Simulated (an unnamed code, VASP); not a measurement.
# Cross-check of PRu36 (P/Ru(0001)) between VASP and the unnamed code

One calculation is typed for both programs; each brings its own data sets. How far apart do they land? Of the first pair: The structure shown is the start of the unnamed-code relaxation below; VASP solves that cell, so the two are compared at the walk's first step.

Method: plane waves, with VASP 6.6.1 beside it; PBE, in the unnamed code.

### 1. The starting structure

The cell holds 37 atoms: 36 Ru and 1 P. Its edges and angles: a = 8.100 Å, b = 8.100 Å, c = 26.470 Å, α = 90.0°, β = 90.0°, γ = 60.0°. Vacuum lies along c.

### 2. The unnamed code: relaxation, PBE

The unnamed code runs on its default PAW (the set named soft_2) files.

The two programs are compared at the cell with which this relaxation starts, whose forces are those of its first step.

The input, input.yaml:

```yaml
crystal:
  lattice:
    - [8.1, 0.0, 0.0]
    - [4.05, 7.0148057706, 0.0]
    - [0.0, 0.0, 26.4695397147]
  atoms:
    - { symbol: Ru, position: [0.2222222222, 0.2222222222, 0.3400134682] }
    - { symbol: Ru, position: [0.0, 0.0, 0.4208006683] }
    - { symbol: Ru, position: [0.2222222222, 0.2222222222, 0.5023203612] }
    - { symbol: Ru, position: [0.0, 0.0, 0.581094625] }
    - { symbol: Ru, position: [0.2222222222, 0.5555555556, 0.3400134682] }
    - { symbol: Ru, position: [0.0, 0.3333333333, 0.4208006683] }
    - { symbol: Ru, position: [0.2222222222, 0.5555555556, 0.5023203612] }
    - { symbol: Ru, position: [0.0, 0.3333333333, 0.581094625] }
    - { symbol: Ru, position: [0.2222222222, 0.8888888889, 0.3400134682] }
    - { symbol: Ru, position: [0.0, 0.6666666667, 0.4208006683] }
    - { symbol: Ru, position: [0.2222222222, 0.8888888889, 0.5023203612] }
    - { symbol: Ru, position: [0.0, 0.6666666667, 0.581094625] }
    - { symbol: Ru, position: [0.5555555556, 0.2222222222, 0.3400134682] }
    - { symbol: Ru, position: [0.3333333333, 0.0, 0.4208006683] }
    - { symbol: Ru, position: [0.5555555556, 0.2222222222, 0.5023203612] }
    - { symbol: Ru, position: [0.3333333333, 0.0, 0.581094625] }
    - { symbol: Ru, position: [0.5555555556, 0.5555555556, 0.3400134682] }
    - { symbol: Ru, position: [0.3333333333, 0.3333333333, 0.4208006683] }
    - { symbol: Ru, position: [0.5555555556, 0.5555555556, 0.5023203612] }
    - { symbol: Ru, position: [0.3333333333, 0.3333333333, 0.581094625] }
    - { symbol: Ru, position: [0.5555555556, 0.8888888889, 0.3400134682] }
    - { symbol: Ru, position: [0.3333333333, 0.6666666667, 0.4208006683] }
    - { symbol: Ru, position: [0.5555555556, 0.8888888889, 0.5023203612] }
    - { symbol: Ru, position: [0.3333333333, 0.6666666667, 0.581094625] }
    - { symbol: Ru, position: [0.8888888889, 0.2222222222, 0.3400134682] }
    - { symbol: Ru, position: [0.6666666667, 0.0, 0.4208006683] }
    - { symbol: Ru, position: [0.8888888889, 0.2222222222, 0.5023203612] }
    - { symbol: Ru, position: [0.6666666667, 0.0, 0.581094625] }
    - { symbol: Ru, position: [0.8888888889, 0.5555555556, 0.3400134682] }
    - { symbol: Ru, position: [0.6666666667, 0.3333333333, 0.4208006683] }
    - { symbol: Ru, position: [0.8888888889, 0.5555555556, 0.5023203612] }
    - { symbol: Ru, position: [0.6666666667, 0.3333333333, 0.581094625] }
    - { symbol: Ru, position: [0.8888888889, 0.8888888889, 0.3400134682] }
    - { symbol: Ru, position: [0.6666666667, 0.6666666667, 0.4208006683] }
    - { symbol: Ru, position: [0.8888888889, 0.8888888889, 0.5023203612] }
    - { symbol: Ru, position: [0.6666666667, 0.6666666667, 0.581094625] }
    - { symbol: P, position: [0.1111111111, 0.1111111111, 0.6599865318] }
kpoints:
  mp_grid: { grid: [4, 4, 1] }
hamiltonian:
  xc: pbe
scf:
  occupations: { method: fermi_dirac, width: 0.1 }
  convergence: { dr2_threshold: 1.0e-08 }
efield:
  axis: 3
  dipole_correction: true
  ramp_position: 0.97
  ramp_width: 0.06
relax:
  f_tol: 0.02
  max_steps: 60
  constraints:
    - { sites: [0, 1, 4, 5, 8, 9, 12, 13, 16, 17, 20, 21, 24, 25, 28, 29, 32, 33] }
output:
  write_potential: true
  write_density: true
  volumetric_format: npy
```

The run is started by

```
dft run input.yaml --threads 4 --pin off --max-ram 16384MiB --backend cpu --events-out ev --progress --plain --runs-dir out
```

Numbers of over 12 decimals in the logs are rounded to 6 here.

The program printed:

```text
Engine: dft, aarch64-unknown-linux-gnu
Pseudopotentials: kind: paw
Pseudopotential: Ru, paw, valence charge 16, recommended cutoff 420 eV (normal), Ru.paw
Pseudopotential: P, paw, valence charge 5, recommended cutoff 420 eV (normal), P.paw
Functional definition: PBE
  parameter kappa = 0.804
  parameter beta = 0.066725
  exchange = pbe_x(kappa = kappa, mu = beta*pi^2/3)
  correlation = pbe_c(beta = beta)
Crystal: 37 atoms, lattice volume = 1503.997 Å³
Basis set: ecut = 420 eV, 29435 PW (Γ), exchange–correlation on 120×120×360 points (8 copies of the dense FFT grid, shifted against one another)
Bands: 349, of which v1, the nominal top of the filled ones, is band 291 counted from 1 (290 counted from 0)
Symmetry: 6 space group operations
Space group: P3m1 (ITA 156), of the structure as read, at distance tolerance 1.1e-4 Å
k-points: 4 of 16 (time reversal used)
Non-local potential: Ru, projectors of the file, l = 0: 3, l = 1: 2, l = 2: 2, l = 3: 1
Non-local potential: P, projectors of the file, l = 0: 2, l = 1: 2, l = 2: 2
PAW form: soft (Blöchl's): semilocal exchange-correlation on the pseudo side does not see the compensation charge
PAW one-centre angular grid: Ru, 590 points (default); XC on 64 Gauss nodes
PAW one-centre angular grid: P, 110 points (default); XC on 64 Gauss nodes
Initial density: superposition of atomic densities (neutral atoms: chi_scale 0, normalization atom), corrected by the library's trained network
Initial wavefunctions: pseudopotential atomic-orbital guess
Functional: x = pbe(κ = 0.804, μ = 0.219515), c = pbe(β = 0.066725)
SCF iter   1: F=—  HF=-212371.502724 eV  |F-HF|=—  |Δ(HF+E_count)|=         —  Δρ=9.19e-3  dr2=7.23e0  ethr=1.77e-3  p=0.021 e·Å  D=2.57e-3 V/Å  ΔV_dip=-0.07 eV  dr2_dipole=8.25e-2  V_vac-E_F(+/−)=4.67/4.74 eV  ⟨swp⟩=7.8  Hψ=5762  notcnv=0  defer=1
efield: sawtooth ramp at fractional position 0.9700 (set: `efield.ramp_position`, or a place that a band, a saddle search or an elastic batch's reference lends), width 0.0600; the density the first Hamiltonian is built on has a dipole p = 0.021 e·Å; the dipole correction subtracts the counter field D = 2.57e-3 V/Å, which shifts the + side's vacuum level by -0.07 eV against the − side's; the planar-averaged density in the ramp window peaks in size at 5.4e-6 e/Å³
preconditioner: auto → LDOS  [metal: Δε(μ)=0.008 eV  Ē_g=4.371 eV  σ=0.100 eV  W_gap=0.02  n_scr=300 (ndim 8)  ℏωp=16.4 eV  f_vac=0.604  D(μ)=41.19/eV (n_scr^D=264)  β→1.0]
SCF iter   2: F=—  HF=-212371.316366 eV  |F-HF|=—  |Δ(HF+E_count)|=   1.86e-1  Δρ=3.22e-3  dr2=3.96e-1  ethr=1.24e-3  p=-0.074 e·Å  D=-8.96e-3 V/Å  ΔV_dip=0.24 eV  dr2_dipole=1.12e-2  V_vac-E_F(+/−)=5.23/4.99 eV  ⟨swp⟩=2.0  Hψ=1658  notcnv=0  defer=2
SCF iter   3: F=—  HF=-212371.293294 eV  |F-HF|=—  |Δ(HF+E_count)|=   2.31e-2  Δρ=6.41e-4  dr2=9.74e-3  ethr=6.82e-5  p=-0.052 e·Å  D=-6.21e-3 V/Å  ΔV_dip=0.16 eV  dr2_dipole=1.04e-6  V_vac-E_F(+/−)=5.21/5.04 eV  ⟨swp⟩=2.0  Hψ=1979  notcnv=0  defer=2
SCF iter   4: F=—  HF=-212371.293568 eV  |F-HF|=—  |Δ(HF+E_count)|=   2.73e-4  Δρ=2.36e-4  dr2=1.29e-3  ethr=1.68e-6  p=-0.054 e·Å  D=-6.53e-3 V/Å  ΔV_dip=0.17 eV  dr2_dipole=3.15e-7  V_vac-E_F(+/−)=5.23/5.06 eV  ⟨swp⟩=3.0  Hψ=3002  notcnv=0  defer=2
SCF iter   5: F=—  HF=-212371.293443 eV  |F-HF|=—  |Δ(HF+E_count)|=   1.24e-4  Δρ=9.20e-5  dr2=3.92e-4  ethr=2.23e-7  p=-0.054 e·Å  D=-6.52e-3 V/Å  ΔV_dip=0.17 eV  dr2_dipole=3.69e-6  V_vac-E_F(+/−)=5.24/5.06 eV  ⟨swp⟩=2.5  Hψ=2555  notcnv=0  defer=2
SCF iter   6: F=—  HF=-212371.293373 eV  |F-HF|=—  |Δ(HF+E_count)|=   7.04e-5  Δρ=3.39e-5  dr2=2.44e-5  ethr=6.74e-8  p=-0.054 e·Å  D=-6.47e-3 V/Å  ΔV_dip=0.17 eV  dr2_dipole=1.79e-7  V_vac-E_F(+/−)=5.24/5.07 eV  ⟨swp⟩=2.2  Hψ=2000  notcnv=0  defer=2
SCF iter   7: F=—  HF=-212371.294844 eV  |F-HF|=—  |Δ(HF+E_count)|=   1.47e-3  Δρ=1.28e-5  dr2=4.25e-6  ethr=4.19e-9  p=-0.054 e·Å  D=-6.46e-3 V/Å  ΔV_dip=0.17 eV  dr2_dipole=5.85e-9  V_vac-E_F(+/−)=5.24/5.07 eV  ⟨swp⟩=3.0  Hψ=2602  notcnv=0  defer=2
SCF iter   8: F=—  HF=-212371.294848 eV  |F-HF|=—  |Δ(HF+E_count)|=   3.48e-6  Δρ=5.94e-6  dr2=8.13e-7  ethr=7.32e-10  p=-0.053 e·Å  D=-6.43e-3 V/Å  ΔV_dip=0.17 eV  dr2_dipole=3.11e-8  V_vac-E_F(+/−)=5.24/5.07 eV  ⟨swp⟩=2.8  Hψ=2441  notcnv=0  defer=2
SCF iter   9: F=—  HF=-212371.294849 eV  |F-HF|=—  |Δ(HF+E_count)|=   7.83e-7  Δρ=2.03e-6  dr2=7.16e-8  ethr=1.40e-10  p=-0.053 e·Å  D=-6.43e-3 V/Å  ΔV_dip=0.17 eV  dr2_dipole=8.22e-9  V_vac-E_F(+/−)=5.24/5.07 eV  ⟨swp⟩=3.2  Hψ=2838  notcnv=0  defer=2
SCF iter  10: F=-212371.294849 eV  HF=-212371.294849 eV  |F-HF|=4.12e-8  |Δ(HF+E_count)|=   6.82e-8  Δρ=5.87e-7  dr2=9.38e-9  ethr=1.72e-12  p=-0.053 e·Å  D=-6.43e-3 V/Å  ΔV_dip=0.17 eV  dr2_dipole=5.82e-10  V_vac-E_F(+/−)=5.24/5.07 eV  ⟨swp⟩=10.5  Hψ=10007  notcnv=0
SCF 1 converged in 10 iterations: F = -212371.294849 eV  dr2 = 9.38e-9
[...]
k-point 3: bands = [... 287 lower, 4.1112, 4.1780, 4.2234, 4.2347, 4.3419, 4.4011, 4.4141, 4.4822, ... 54 higher]
--- Relaxed structure (6 steps of the walk, 6 accepted, 0 SCFs on fresh bases) ---
  F+E_penalty+E_count = -212372.02968982 eV   max|allowed force component| = 3.888e-3 eV/Å
  atoms:
    - { symbol: Ru, position: [0.222222, 0.222222, 0.3400134682] }
    - { symbol: Ru, position: [1.1111101403313758e-11, 1.1111101403313757e-11, 0.4208006683] }
    - { symbol: Ru, position: [0.221737, 0.221737, 0.502362] }
    - { symbol: Ru, position: [-0.00108161, -0.00108161, 0.583951] }
    - { symbol: Ru, position: [0.222222, 0.555556, 0.3400134682] }
    - { symbol: Ru, position: [1.1111139786024182e-11, 0.333333, 0.4208006683] }
    - { symbol: Ru, position: [0.221025, 0.556154, 0.502311] }
    - { symbol: Ru, position: [-0.00108161, 0.335497, 0.583951] }
    - { symbol: Ru, position: [0.222222, 0.888889, 0.3400134682] }
    - { symbol: Ru, position: [-2.2222168549745902e-11, 0.666667, 0.4208006683] }
    - { symbol: Ru, position: [0.221737, 0.889860, 0.502362] }
    - { symbol: Ru, position: [0.00115884, 0.666087, 0.580374] }
    - { symbol: Ru, position: [0.555556, 0.222222, 0.3400134682] }
    - { symbol: Ru, position: [0.333333, 1.1111101403313757e-11, 0.4208006683] }
    - { symbol: Ru, position: [0.556154, 0.221025, 0.502311] }
    - { symbol: Ru, position: [0.335497, -0.00108161, 0.583951] }
    - { symbol: Ru, position: [0.555556, 0.555556, 0.3400134682] }
    - { symbol: Ru, position: [0.333333, 0.333333, 0.4208006683] }
    - { symbol: Ru, position: [0.556154, 0.556154, 0.502311] }
    - { symbol: Ru, position: [0.335435, 0.335435, 0.580929] }
    - { symbol: Ru, position: [0.555556, 0.888889, 0.3400134682] }
    - { symbol: Ru, position: [0.333333, 0.666667, 0.4208006683] }
    - { symbol: Ru, position: [0.555850, 0.888742, 0.501220] }
    - { symbol: Ru, position: [0.335435, 0.662463, 0.580929] }
[...]
- { symbol: Ru, position: [0.888889, 0.555556, 0.3400134682] }
    - { symbol: Ru, position: [0.666667, 0.333333, 0.4208006683] }
    - { symbol: Ru, position: [0.888742, 0.555850, 0.501220] }
    - { symbol: Ru, position: [0.662463, 0.335435, 0.580929] }
    - { symbol: Ru, position: [0.888889, 0.888889, 0.3400134682] }
    - { symbol: Ru, position: [0.666667, 0.666667, 0.4208006683] }
    - { symbol: Ru, position: [0.888742, 0.888742, 0.501220] }
    - { symbol: Ru, position: [0.666087, 0.666087, 0.580374] }
    - { symbol: P, position: [0.111111, 0.111111, 0.648620] }
```

Wall time 11 min (4 threads of Arm Neoverse V1, shared host); peak memory 8.8 GiB.

### 3. VASP: single point, PBE, start cell, pair 1

The same cell, functional, mesh and smearing now go to VASP, with its own data sets.

Lines of VASP's logs that name or quote its potential files are left out.

The input, INCAR:

```
SYSTEM = PRu36
PREC = Accurate
ENCUT = 400
EDIFF = 1E-06
NELM = 120
ISMEAR = -1
SIGMA = 0.1
LREAL = Auto
ALGO = Normal
GGA = PE
NBANDS = 296
LASPH = .TRUE.
LORBIT = 11
LWAVE = .FALSE.
LCHARG = .FALSE.
ISIF = 2
LDIPOL = .TRUE.
IDIPOL = 3
DIPOL = 0.5 0.5 0.466
LVHAR = .TRUE.
GGA_COMPAT = .FALSE.
NELMDL = -8
KPAR = 4
```

The input, POSCAR:

```
PRu36
1.0
    8.1000000000      0.0000000000      0.0000000000
    4.0500000000      7.0148057706      0.0000000000
    0.0000000000      0.0000000000     26.4695397147
Ru P
36 1
Direct
    0.2222222168      0.2222222460      0.3400134682
    0.9999999806      0.0000000098      0.4208006682
    0.2222222168      0.2222222460      0.5023203706
    0.9999999806      0.0000000098      0.5810946154
    0.2222222405      0.5555555610      0.3400134682
    0.9999999806      0.3333333723      0.4208006682
    0.2222222405      0.5555555610      0.5023203706
    0.9999999806      0.3333333723      0.5810946154
    0.2222222168      0.8888888998      0.3400134682
    0.9999999989      0.6666666818      0.4208006682
    0.2222222168      0.8888888998      0.5023203706
    0.9999999989      0.6666666818      0.5810946154
    0.5555555318      0.2222222697      0.3400134682
    0.3333333431      0.0000000098      0.4208006682
    0.5555555318      0.2222222697      0.5023203706
    0.3333333431      0.0000000098      0.5810946154
    0.5555555318      0.5555555610      0.3400134682
    0.3333333376      0.3333333668      0.4208006682
    0.5555555318      0.5555555610      0.5023203706
    0.3333333376      0.3333333668      0.5810946154
    0.5555555264      0.8888889181      0.3400134682
    0.3333333376      0.6666666581      0.4208006682
    0.5555555264      0.8888889181      0.5023203706
    0.3333333376      0.6666666581      0.5810946154
    0.8888888706      0.2222222460      0.3400134682
    0.6666666526      0.0000000281      0.4208006682
    0.8888888706      0.2222222460      0.5023203706
    0.6666666526      0.0000000281      0.5810946154
    0.8888888889      0.5555555556      0.3400134682
    0.6666666289      0.3333333668      0.4208006682
    0.8888888889      0.5555555556      0.5023203706
    0.6666666289      0.3333333668      0.5810946154
    0.8888888889      0.8888889181      0.3400134682
    0.6666666526      0.6666666818      0.4208006682
    0.8888888889      0.8888889181      0.5023203706
    0.6666666526      0.6666666818      0.5810946154
    0.1111111014      0.1111111306      0.6599865426
```

The input, KPOINTS:

```
Automatic mesh
0
Gamma
4 4 1
0 0 0
```

Potentials, in the order of the species: Ru_pv and P (PBE family, release 64).

The run is started by

```
mpirun -np 4 vasp_std
```

The program printed:

```text
[banner, memory and clock lines left out]
running    4 mpi-ranks, on    1 nodes
[...]
LDA part: xc-table for (Slater+PW92), standard interpolation
 POSCAR, INCAR and KPOINTS ok, starting setup
[...]
entering main loop
       N       E                     dE             d eps       ncg     rms          rms(c)
DAV:   1     0.434035865491E+04    0.43404E+04   -0.28884E+05  3168   0.132E+03
DAV:   2    -0.152552072282E+03   -0.44929E+04   -0.43346E+04  2520   0.422E+02
DAV:   3    -0.335578788738E+03   -0.18303E+03   -0.17384E+03  3328   0.714E+01
DAV:   4    -0.344497064546E+03   -0.89183E+01   -0.86057E+01  3128   0.118E+01
[...]
DAV:  42    -0.320570231211E+03   -0.24704E-05   -0.92777E-08  1384   0.288E-04    0.497E-04
DAV:  43    -0.320570232476E+03   -0.12651E-05   -0.64790E-08  1328   0.294E-04    0.184E-04
DAV:  44    -0.320570232845E+03   -0.36909E-06   -0.38890E-08  1304   0.210E-04
   1 F= -.32057023E+03 E0= -.31985843E+03  d E =-.142360E+01
```

Parts of OUTCAR (step 3):

```text
  Total      -15.0131873    -15.0131873    -17.3379174      0.0000000     -0.0000000      0.0000000
  in kB      -15.9932390    -15.9932390    -18.4697260      0.0000000     -0.0000000      0.0000000
  external PRESSURE =     -16.8187347 kB  Pullay stress =       0.0000000 kB

 POSITION                                       TOTAL-FORCE (eV/Angst)
 -----------------------------------------------------------------------------------
      2.70000      1.55885      9.00000         0.001882      0.001086      0.445199
      8.10000      0.00000     11.13840        -0.006607     -0.003814     -0.370901
      2.70000      1.55885     13.29619         0.032725      0.018894     -0.197520
      8.10000      0.00000     15.38131         0.611708      0.353170      1.400768
      4.05000      3.89711      9.00000        -0.030350      0.017523      0.474003
      9.45000      2.33827     11.13840        -0.000000      0.007629     -0.370901
      4.05000      3.89711     13.29619        -0.087448      0.050488      0.095653
      9.45000      2.33827     15.38131         0.000000     -0.706339      1.400768
      5.40000      6.23538      9.00000        -0.000000     -0.002173      0.445199
     10.80000      4.67654     11.13840         0.034337     -0.019825     -0.416851
      5.40000      6.23538     13.29619        -0.000000     -0.037787     -0.197520
     10.80000      4.67654     15.38131         0.047348     -0.027336     -0.103956
      5.40000      1.55885      9.00000        -0.000000     -0.035045      0.474003
      2.70000      0.00000     11.13840         0.006607     -0.003814     -0.370901
[...]
-----------------------------------------------------------------------------------
    total drift:                                0.000022     -0.004477     -0.004407

  FREE ENERGIE OF THE ION-ELECTRON SYSTEM (eV)
  ---------------------------------------------------
  free  energy   TOTEN  =      -320.5702328447 eV

  energy  without entropy=     -319.1466298823  energy(sigma->0) =     -319.85843136

[... 3 further parts left out ...]
[key lines of the parts left out:]
E-fermi :   0.8807
```

### 4. Differences

Known differences besides the potentials themselves: the data sets hold 581 valence electrons in the unnamed code (on its default PAW (the set named soft_2) files) and 509 in VASP; the cutoff is 420 eV in the unnamed code and 400 eV in VASP (PREC = Accurate, projectors in real space). Total energies have different zeros and are not compared.

Forces on 7 of the 37 atoms, those with the largest forces and the largest differences (eV/Å; atoms numbered as in POSCAR):

| atom | unnamed code x, y, z | VASP x, y, z |
| --- | --- | --- |
| Ru4 | 0.609, 0.352, 1.385 | 0.612, 0.353, 1.401 |
| Ru5 | -0.030, 0.017, 0.483 | -0.030, 0.018, 0.474 |
| Ru8 | 0.000, -0.703, 1.385 | 0.000, -0.706, 1.401 |
| Ru13 | 0.000, -0.035, 0.483 | 0.000, -0.035, 0.474 |
| Ru16 | -0.609, 0.352, 1.385 | -0.612, 0.353, 1.401 |
| Ru17 | 0.030, 0.017, 0.483 | 0.030, 0.018, 0.474 |
| P37 | 0.000, 0.000, -3.149 | 0.000, 0.000, -3.159 |

The forces differ by 5.2 meV/Å r.m.s., which is 1.2 % of the r.m.s. force of 0.439 eV/Å (both taken over all components). Where the cell holds vacuum, a pressure given here is an average over it and none of the material.

### 5. The unnamed code: relaxation, PBE

This run makes the geometry at which the two programs are then compared.

The structure compared here is the end of the unnamed-code relaxation.

This is the run of step 2 again, met here at its other cell.

(Continued in part 2 of 2.)

[Lines on the potential files, build, host, timing and source positions are cut from VASP's logs without a mark.]

[Logs are printed without paths, hosts, clocks, repeated set-up lines and the standing remarks that a program may print on its own settings, such as how far it seeks lower states.]

[Hosts, paths, dates, database ids (printed as entryN), source tags and the programs' standing remarks are cut or masked in the printed files.]

[VASP runs that did not converge can be left out without a line of their own.]
